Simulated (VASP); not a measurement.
# Gap, carriers and strain in BiSb

The runs below take BiSb at its given cell and follow the band edges through several levels. The cell is generated by rule, not measured, and may not be a known phase.

Method: PBE; plane waves and PAW (Sb, Bi_d), in the first sound run; inputs show where later runs differ, in VASP 6.6.1.

The structure was built from a prototype and need not be the compound's stable phase.

## Step 1: Set-up

It takes space group F-43m (No. 216, cubic). Conventional cell: a = 6.697 Å, b = 6.697 Å, c = 6.697 Å, α = 90.00°, β = 90.00°, γ = 90.00°. Nearest to Sb lie 4 Bi at 2.90 Å. Nearest to Bi lie 4 Sb at 2.90 Å. Farther neighbours are not listed.

Coordinates:

```
Sb Bi
1.0
     0.00000    3.34863    3.34863
     3.34863    0.00000    3.34863
     3.34863    3.34863    0.00000
Sb Bi
1 1
Direct
  0.00000 0.00000 0.00000
  0.25000 0.25000 0.25000
```

## Step 2: Relaxation of the atoms

The cell is kept as given; the atoms are relaxed first, so that no residual force shifts the band edges.

INCAR reads:

```
SYSTEM = BiSb
PREC = Accurate
ENCUT = 400
EDIFF = 1E-06
NELM = 100
ISMEAR = 0
SIGMA = 0.02
LREAL = .FALSE.
ALGO = Normal
GGA = PE
NBANDS = 16
LORBIT = 11
LWAVE = .FALSE.
LCHARG = .FALSE.
KPAR = 4
IBRION = 2
NSW = 40
ISIF = 2
EDIFFG = -0.005
```

POSCAR reads:

```
BiSb
1.0
    0.0000000000      3.3486300000      3.3486300000
    3.3486300000      0.0000000000      3.3486300000
    3.3486300000      3.3486300000      0.0000000000
Sb Bi
1 1
Direct
    0.0000000000      0.0000000000      0.0000000000
    0.2500000000      0.2500000000      0.2500000000
```

KPOINTS reads:

```
Automatic mesh
0
Gamma
8 8 8
0 0 0
```

PAW data sets: Sb and Bi_d (PBE family, release 64).

The run is started by

```bash
$ mpirun -np 4 vasp_std
```

The program printed:

```text
[banner, memory and clock lines left out]
running    4 mpi-ranks, on    1 nodes
 distrk:  each k-point on    1 cores,    4 groups
 distr:  one band on    1 cores,    1 groups

 POSCAR found type information on POSCAR SbBi
 POSCAR found :  2 types and       2 ions
 LDA part: xc-table for (Slater+PW92), standard interpolation
 POSCAR, INCAR and KPOINTS ok, starting setup
 FFT: planning ... GRIDC
 FFT: planning ... GRID_SOFT
 FFT: planning ... GRID
 WAVECAR not read
 entering main loop
       N       E                     dE             d eps       ncg     rms          rms(c)
DAV:   1     0.143538803240E+03    0.14354E+03   -0.84911E+03   928   0.985E+02
DAV:   2     0.246956292296E+01   -0.14107E+03   -0.13888E+03  1064   0.293E+02
DAV:   3    -0.701134060123E+01   -0.94809E+01   -0.94040E+01  1144   0.865E+01
DAV:   4    -0.724305443640E+01   -0.23171E+00   -0.23169E+00  1224   0.158E+01
DAV:   5    -0.725184691126E+01   -0.87925E-02   -0.87924E-02  1320   0.256E+00    0.248E+00
DAV:   6    -0.719189858054E+01    0.59948E-01   -0.11352E-01  1136   0.190E+00    0.145E+00
DAV:   7    -0.718064386870E+01    0.11255E-01   -0.45370E-02  1128   0.970E-01    0.626E-01
DAV:   8    -0.718028770145E+01    0.35617E-03   -0.60747E-03  1392   0.528E-01    0.852E-02
DAV:   9    -0.718029681163E+01   -0.91102E-05   -0.47189E-04  1128   0.170E-01    0.390E-02
DAV:  10    -0.718034139845E+01   -0.44587E-04   -0.10943E-04  1056   0.485E-02    0.137E-02
DAV:  11    -0.718034505414E+01   -0.36557E-05   -0.14987E-05  1264   0.350E-02    0.105E-02
DAV:  12    -0.718034517653E+01   -0.12239E-06   -0.53661E-06  1008   0.133E-02
   1 F= -.71803452E+01 E0= -.71799883E+01  d E =-.718035E+01
 curvature:   0.00 expect dE= 0.000E+00 dE for cont linesearch  0.000E+00
 trial: gam= 0.00000 g(F)=  0.139E-46 g(S)=  0.000E+00 ort = 0.000E+00 (trialstep = 0.100E+01)
 search vector abs. value=  0.100E-09
 reached required accuracy - stopping structural energy minimisation
```

It took 11 s on 4 MPI ranks of AMD EPYC 7R43, shared host; peak memory 0.61 GiB.

The logs omit lines about the potential files and the build; timing stands in the text.

From OUTCAR (step 2):

```text
ion  position               nearest neighbor table
   1  0.000  0.000  0.000-   2 2.90   2 2.90   2 2.90   2 2.90
   2  0.250  0.250  0.250-   1 2.90   1 2.90   1 2.90   1 2.90

  LATTYP: Found a face centered cubic cell.
 ALAT       =     6.6972600000

 Subroutine GETGRP returns: Found 24 space group operations
 (whereof 24 operations were pure point group operations)

The static configuration has the point symmetry T_d .

 Found     29 irreducible k-points:

   k-points           NKPTS =     29   k-points in BZ     NKDIM =     29   number of bands    NBANDS=     16

   dimension x,y,z NGX =    32 NGY =   32 NGZ =   32
   dimension x,y,z NGXF=    64 NGYF=   64 NGZF=   64

   ENCUT  =  400.0 eV  29.40 Ry    5.42 a.u.   7.72  7.72  7.72*2*pi/ulx,y,z

   NELECT =      20.0000    total number of electrons

 k-points in reciprocal lattice and weights: Automatic mesh
   0.00000000  0.00000000  0.00000000       0.002
   0.12500000  0.00000000  0.00000000       0.016
   0.25000000  0.00000000  0.00000000       0.016
   0.37500000  0.00000000  0.00000000       0.016
   0.50000000  0.00000000  0.00000000       0.008
   0.12500000  0.12500000  0.00000000       0.012
   0.25000000  0.12500000  0.00000000       0.047
   0.37500000  0.12500000  0.00000000       0.047
   0.50000000  0.12500000  0.00000000       0.047
[...]
-0.37500000  0.50000000  0.12500000       0.023
  -0.25000000  0.50000000  0.25000000       0.012

 average (electrostatic) potential at core
       1 -87.2629       2-105.6982

 E-fermi :   5.5276

 k-point     1 :       0.0000    0.0000    0.0000
  band No.  band energies     occupation
    ...
      6      -7.6343      2.00000
      7      -0.1497      2.00000
      8       3.7711      2.00000
      9       3.7711      2.00000
     10       3.7711      2.00000
     11       6.1723      0.00000
     12       6.1723      0.00000
     13       6.1723      0.00000
     14       9.1110      0.00000
     15      12.3967      0.00000
    ...

 k-point     2 :       0.1250    0.0000    0.0000
  band No.  band energies     occupation
    ...
      6      -7.5154      2.00000
      7      -0.6754      2.00000
      8       3.5594      2.00000
      9       3.5594      2.00000
     10       3.7054      2.00000
     11       6.4623      0.00000
     12       6.4623      0.00000
     13       6.5266      0.00000
     14       9.7802      0.00000
     15      11.7384      0.00000
    ...

 k-point     3 :       0.2500    0.0000    0.0000
  band No.  band energies     occupation
    ...
      6      -7.1824      2.00000
      7      -1.7720      2.00000
      8       3.1773      2.00000
      9       3.1773      2.00000
     10       3.4047      2.00000
     11       6.9746      0.00000
     12       6.9746      0.00000
     13       7.7026      0.00000
     14      10.6598      0.00000
     15      11.4958      0.00000
    ...

  Total        4.2499011      4.2499011      4.2499011      0.0000000      0.0000000     -0.0000000
  in kB       90.6688097     90.6688097     90.6688097      0.0000000      0.0000000     -0.0000000
  external PRESSURE =      90.6688097 kB  Pullay stress =       0.0000000 kB

  energy-cutoff  :      400.00
  volume of cell :       75.10
      direct lattice vectors                 reciprocal lattice vectors
     0.000000000  3.348630000  3.348630000    -0.149314794  0.149314794  0.149314794
     3.348630000  0.000000000  3.348630000     0.149314794 -0.149314794  0.149314794
     3.348630000  3.348630000  0.000000000     0.149314794  0.149314794 -0.149314794

 POSITION                                       TOTAL-FORCE (eV/Angst)
 -----------------------------------------------------------------------------------
      0.00000      0.00000      0.00000        -0.000000     -0.000000     -0.000000
      1.67431      1.67431      1.67431         0.000000      0.000000      0.000000
 -----------------------------------------------------------------------------------
    total drift:                               -0.000000     -0.000000     -0.000000

  FREE ENERGIE OF THE ION-ELECTRON SYSTEM (eV)
  ---------------------------------------------------
  free  energy   TOTEN  =        -7.1803451765 eV

  energy  without entropy=       -7.1796314506  energy(sigma->0) =       -7.17998831

 reached required accuracy - stopping structural energy minimisation

 total charge
# of ion       s       p       d       tot
------------------------------------------
    1        1.211   1.244   0.030   2.484
    2        1.578   1.370   9.929  12.877
--------------------------------------------------
tot          2.789   2.614   9.958  15.361

[... 3 further parts left out ...]
```

CONTCAR:

```
BiSb
   1.00000000000000
     0.0000000000000000    3.3486300000000000    3.3486300000000000
     3.3486300000000000    0.0000000000000000    3.3486300000000000
     3.3486300000000000    3.3486300000000000    0.0000000000000000
  Sb              Bi
     1     1
Direct
     0.0000000000000000    0.0000000000000000    0.0000000000000000
     0.2500000000000000    0.2500000000000000    0.2500000000000000
```

The k-mesh is coarse for a metal. The run keeps the 24 symmetry operations of its start, so it cannot find a distortion of lower symmetry.

The forces vanish from the start, and no atom moves.

This step gave:

```yaml
scf_cycles: 12
electrons: 20
bands: 16
irreducible_k_points: 29
symmetry_operations: 24
free_energy_toten: -7.180 eV
energy_at_zero_smearing: -7.180 eV
fermi_energy: 5.528 eV
pressure: 9.067 GPa
metallic: yes
```

## Step 3: Bands on a dense mesh

A dense even mesh and a path are solved together, since either alone can miss a band edge.

Edit INCAR of step 2 so:

```diff
@@ -10,3 +10,3 @@
 GGA = PE
-NBANDS = 16
+NBANDS = 22
 LORBIT = 11
@@ -15,5 +15,2 @@
 KPAR = 4
-IBRION = 2
-NSW = 40
 ISIF = 2
-EDIFFG = -0.005
```

POSCAR is that of step 2.

KPOINTS reads:

```
Automatic mesh
0
Gamma
10 10 10
0 0 0
```

KPOINTS_OPT reads:

```
Line mode
24
Line-mode
Reciprocal
  0.00000000   0.00000000   0.00000000 GAMMA
  0.50000000   0.00000000   0.50000000 X

  0.50000000   0.00000000   0.50000000 X
  0.50000000   0.25000000   0.75000000 W

  0.50000000   0.25000000   0.75000000 W
  0.37500000   0.37500000   0.75000000 K

  0.37500000   0.37500000   0.75000000 K
  0.00000000   0.00000000   0.00000000 GAMMA

  0.00000000   0.00000000   0.00000000 GAMMA
  0.50000000   0.50000000   0.50000000 L

  0.50000000   0.50000000   0.50000000 L
  0.62500000   0.25000000   0.62500000 U

  0.62500000   0.25000000   0.62500000 U
  0.50000000   0.25000000   0.75000000 W

  0.50000000   0.25000000   0.75000000 W
  0.50000000   0.50000000   0.50000000 L

  0.50000000   0.50000000   0.50000000 L
  0.37500000   0.37500000   0.75000000 K

  0.62500000   0.25000000   0.62500000 U
  0.50000000   0.00000000   0.50000000 X
```

The run is started by

```bash
$ mpirun -np 4 vasp_std
```

The program printed:

```text
[... set-up lines as in an earlier step ...]
 entering main loop
       N       E                     dE             d eps       ncg     rms          rms(c)
DAV:   1     0.153158562674E+03    0.15316E+03   -0.79716E+03  2068   0.709E+02
DAV:   2     0.540499463888E+01   -0.14775E+03   -0.14303E+03  2142   0.237E+02
DAV:   3    -0.689731965723E+01   -0.12302E+02   -0.12235E+02  2508   0.744E+01
DAV:   4    -0.725250532256E+01   -0.35519E+00   -0.35497E+00  2474   0.141E+01
DAV:   5    -0.726849826356E+01   -0.15993E-01   -0.15992E-01  2862   0.278E+00    0.247E+00
DAV:   6    -0.721530534802E+01    0.53193E-01   -0.84599E-02  2662   0.135E+00    0.143E+00
DAV:   7    -0.720443317558E+01    0.10872E-01   -0.36209E-02  2446   0.693E-01    0.571E-01
DAV:   8    -0.720412183246E+01    0.31134E-03   -0.50478E-03  2818   0.361E-01    0.975E-02
DAV:   9    -0.720413299185E+01   -0.11159E-04   -0.43160E-04  2526   0.124E-01    0.388E-02
DAV:  10    -0.720415548791E+01   -0.22496E-04   -0.74223E-05  2438   0.347E-02    0.905E-03
DAV:  11    -0.720415869550E+01   -0.32076E-05   -0.97610E-06  2688   0.227E-02    0.796E-03
DAV:  12    -0.720415869587E+01   -0.36107E-09   -0.21837E-06  2318   0.663E-03
   1 F= -.72041587E+01 E0= -.72039407E+01  d E =-.435999E-03
 Start KPOINTS_OPT (optional k-point list driver)
k-point batch [1-47\240]
       N       E                     dE             ncg
DAV:   1    -0.741814569842E+03   -0.19926E+05     2076
DAV:   2    -0.770299760797E+04   -0.69612E+04     2200
DAV:   3    -0.827462531909E+04   -0.57163E+03     2594
DAV:   4    -0.829072062022E+04   -0.16095E+02     2520
DAV:   5    -0.829133568478E+04   -0.61506E+00     2854
DAV:   6    -0.829136671785E+04   -0.31033E-01     2790
DAV:   7    -0.829136706915E+04   -0.35130E-03     2918
DAV:   8    -0.829136707354E+04   -0.43935E-05     2070
DAV:   9    -0.829136707392E+04   -0.37693E-06     1784
[...]
k-point batch [236-240\240]
       N       E                     dE             ncg
DAV:   1     0.216788526465E+05   -0.27580E+04      220
DAV:   2     0.209854962084E+05   -0.69336E+03      220
DAV:   3     0.209254515860E+05   -0.60045E+02      276
DAV:   4     0.209238085651E+05   -0.16430E+01      280
DAV:   5     0.209237327350E+05   -0.75830E-01      290
DAV:   6     0.209237301107E+05   -0.26242E-02      304
DAV:   7     0.209237300571E+05   -0.53641E-04      306
DAV:   8     0.209237300566E+05   -0.52998E-06      280
```

Run time: 55 s. Hardware: 4 MPI ranks; peak memory 0.82 GiB; 3.5 min of CPU time.

OUTCAR, selected parts (step 3):

```text
The static configuration has the point symmetry T_d .

 Found     47 irreducible k-points:

   k-points           NKPTS =     47   k-points in BZ     NKDIM =     47   number of bands    NBANDS=     22

   NELECT =      20.0000    total number of electrons

 E-fermi :   5.5168

 k-point     1 :       0.0000    0.0000    0.0000
  band No.  band energies     occupation
    ...
      6      -7.6440      2.00000
      7      -0.1677      2.00000
      8       3.7584      2.00000
      9       3.7584      2.00000
     10       3.7584      2.00000
     11       6.1636      0.00000
     12       6.1636      0.00000
     13       6.1636      0.00000
     14       9.0959      0.00000
     15      12.3897      0.00000
    ...

 k-point     2 :       0.1000    0.0000    0.0000
  band No.  band energies     occupation
    ...
      6      -7.5674      2.00000
      7      -0.5177      2.00000
      8       3.6154      2.00000
      9       3.6154      2.00000
     10       3.7254      2.00000
     11       6.3590      0.00000
     12       6.3590      0.00000
     13       6.3792      0.00000
     14       9.5479      0.00000
     15      11.8620      0.00000
    ...

  Total        4.1127636      4.1127636      4.1127636      0.0000000      0.0000000     -0.0000000
  in kB       87.7430745     87.7430745     87.7430745      0.0000000      0.0000000     -0.0000000
  external PRESSURE =      87.7430745 kB  Pullay stress =       0.0000000 kB

  FREE ENERGIE OF THE ION-ELECTRON SYSTEM (eV)
  ---------------------------------------------------
  free  energy   TOTEN  =        -7.2041586959 eV

  energy  without entropy=       -7.2037226970  energy(sigma->0) =       -7.20394070

 total charge
# of ion       s       p       d       tot
------------------------------------------
    1        1.215   1.235   0.030   2.480
    2        1.573   1.374   9.929  12.876
--------------------------------------------------
tot          2.788   2.609   9.960  15.357

[... 7 parts as in an earlier step ...]

[... 6 further parts left out ...]
```

This step gave:

```
bands                   : 22
irreducible k-points    : 47
free energy (TOTEN)     : -7.204 eV
energy at zero smearing : -7.204 eV
Fermi energy            : 5.517 eV
pressure                : 8.774 GPa
```

The electronic bands at the labelled points (eV, zero at the Fermi level; # counts the bands kept):

```csv
point,#1,#2,#3,#4,#5,#6,#7,#8
Γ,-5.68,-1.76,-1.76,-1.76,0.65,0.65,0.65,3.58
0.52 of the way,-7.75,-3.13,-3.13,-0.54,-0.19,2.96,2.96,4.47
X,-9.63,-3.81,-3.81,-0.76,-0.46,5.16,5.16,6.46
0.52 of the way,-9.61,-4.04,-4.02,-0.09,0.29,3.98,4.04,6.71
W,-9.60,-4.20,-4.17,0.73,1.35,2.72,2.88,6.81
0.48 of the way,-9.55,-4.37,-3.83,0.07,1.36,3.18,3.30,5.93
K,-9.51,-4.45,-3.52,-0.56,1.39,3.61,3.96,5.12
0.48 of the way,-7.89,-3.67,-2.43,-1.08,1.60,1.64,2.59,5.36
Γ,-5.68,-1.76,-1.76,-1.76,0.65,0.65,0.65,3.58
0.52 of the way,-7.41,-2.38,-2.38,-2.15,1.49,1.49,2.30,5.15
L,-8.80,-2.74,-2.74,-2.53,1.82,1.82,4.63,5.65
0.52 of the way,-9.05,-4.16,-3.10,-0.87,1.71,2.67,3.71,5.58
U,-9.51,-4.45,-3.52,-0.56,1.39,3.61,3.96,5.12
0.52 of the way,-9.55,-4.37,-3.83,0.07,1.36,3.18,3.30,5.93
W,-9.60,-4.20,-4.17,0.73,1.35,2.72,2.88,6.81
0.48 of the way,-9.13,-4.25,-3.30,-0.49,1.55,2.92,3.50,5.30
L,-8.80,-2.74,-2.74,-2.53,1.82,1.82,4.63,5.65
0.48 of the way,-9.01,-4.07,-3.05,-0.97,1.69,2.55,3.84,5.68
K,-9.51,-4.45,-3.52,-0.56,1.39,3.61,3.96,5.12
jump to U,-9.51,-4.45,-3.52,-0.56,1.39,3.61,3.96,5.12
0.48 of the way,-9.61,-4.10,-3.73,-0.62,0.12,4.46,4.75,6.05
X,-9.63,-3.81,-3.81,-0.76,-0.46,5.16,5.16,6.46
```

Of the projections kept (Sb, Bi), the largest for each band there; the rest of the weight can lie on other orbitals:

| point | #1 | #2 | #3 | #4 | #5 | #6 | #7 | #8 |
| --- | --- | --- | --- | --- | --- | --- | --- | --- |
| Γ | Sb 0.55 | Bi 0.55 | Bi 0.55 | Bi 0.55 | Bi 0.57 | Bi 0.57 | Bi 0.57 | Sb 0.58 |
| X | Sb 0.89 | Bi 0.55 | Bi 0.55 | Sb 0.69 | Bi 0.70 | Bi 0.54 | Bi 0.54 | Sb 0.82 |
| W | Sb 0.89 | Bi 0.59 | Bi 0.53 | Sb 0.76 | Bi 0.76 | Sb 0.74 | Bi 0.81 | Sb 0.68 |
| K | Sb 0.84 | Bi 0.56 | Bi 0.55 | Sb 0.53 | Bi 0.52 | Bi 0.59 | Bi 0.54 | Sb 0.52 |
| Γ | Sb 0.55 | Bi 0.55 | Bi 0.55 | Bi 0.55 | Bi 0.57 | Bi 0.57 | Bi 0.57 | Sb 0.58 |
| L | Sb 0.65 | Bi 0.55 | Bi 0.55 | Sb 0.51 | Bi 0.56 | Bi 0.56 | Sb 0.50 | Sb 0.60 |

At 8.8 GPa the cell is away from the equilibrium volume of this level: left free, it would expand.

(Part 1 of 3 ends here.)

[Lines on the potential files, build, host, timing and source positions are cut from VASP's logs without a mark.]

[Logs are printed without paths, hosts, clocks, repeated set-up lines and the standing remarks that a program may print on its own settings, such as how far it seeks lower states.]

[Hosts, paths, dates, database ids (printed as entryN), source tags and the programs' standing remarks are cut or masked in the printed files.]

[In band tables of VASP the shares of atoms and orbitals are scaled to a sum of 1 inside the atoms' spheres.]
